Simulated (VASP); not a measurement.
CmAs: single point with PBE+U

CmAs:

```
Cm As
1.0
     0.00000    3.01874    3.01874
     3.01874    0.00000    3.01874
     3.01874    3.01874    0.00000
Cm As
1 1
Direct
  0.50000 0.50000 0.50000
  0.00000 0.00000 0.00000
```

The cell comes from a database or a generator and needn't be the stable form of this composition.

* Program: VASP 6.6.1
* Task: single point
* Functional: PBE
* Potentials or basis: VASP PAW PBE potentials, release 64 (Cm, As)
* Cutoff: 520 eV
* k mesh: 8 × 8 × 8
* Occupations: gaussian, width 0.05 eV
* Spin: collinear spin, twin_end start
* Starting moments: [7.55, -0.15] μB
* Hubbard terms: Cm f U = 4.0 eV
* Dipole correction: no
* Further INCAR settings: ALGO = Normal; EDIFF = 1e-07; NBANDS = 22

- Pressure: -2.1 GPa
- Band gap on the k mesh: none (metal or under the smearing width)
- Net moment: 6.99 μB per cell
- Site moments: Cm +6.89; As -0.11 μB
- Valence electrons inside the program's atomic spheres: Cm 16.05; As 2.84

Levels at points of the mesh, in eV from the Fermi level:
Spin up:
```tsv
k point	band 12	band 13	band 14	band 15	band 16	band 17	band 18	band 19
(0.00, 0.00, 0.00)	-4.73	0.78	0.78	0.78	1.07	1.07	1.07	1.98
(0.50, 0.00, 0.00)	-4.69	-4.54	-2.16	-2.16	3.61	3.61	3.64	3.82
(0.50, 0.50, 0.00)	-4.76	-2.22	-0.74	-0.27	-0.27	2.52	3.14	4.54
```
Spin down:
```csv
k point,band 4,band 5,band 6,band 7,band 8,band 9,band 10,band 11,band 12,band 13
"(0.00, 0.00, 0.00)",-19.03,-10.82,-0.20,-0.20,-0.20,2.00,2.00,2.00,2.58,2.61
"(0.50, 0.00, 0.00)",-19.05,-9.27,-4.22,-1.90,-1.90,2.29,2.74,2.74,3.00,3.00
"(0.50, 0.50, 0.00)",-19.14,-10.01,-1.96,-0.70,-0.70,-0.01,2.87,2.88,2.97,2.97
```

Eigenvalues of the final occupation matrices:
| site | spin | trace | eigenvalues |
| --- | --- | --- | --- |
| site 1 f | 1 | 6.93 | 0.99 0.99 0.99 0.99 0.99 0.99 0.99 |
| site 1 f | 2 | 0.07 | 0.00 0.01 0.01 0.01 0.02 0.02 0.02 |

Run time: 56 s on 1 thread of Intel(R) Xeon(R) Platinum 8488C (Sapphire Rapids), with other jobs on the host, peak memory 0.25 GiB.

Caveat: the magnetic or orbital state may not be the lowest; spin-orbit coupling is left out, which moves the levels of the heavy elements; the U is typed as a test and isn't derived for this compound. The state reached can hang on the start; a lower one may exist.
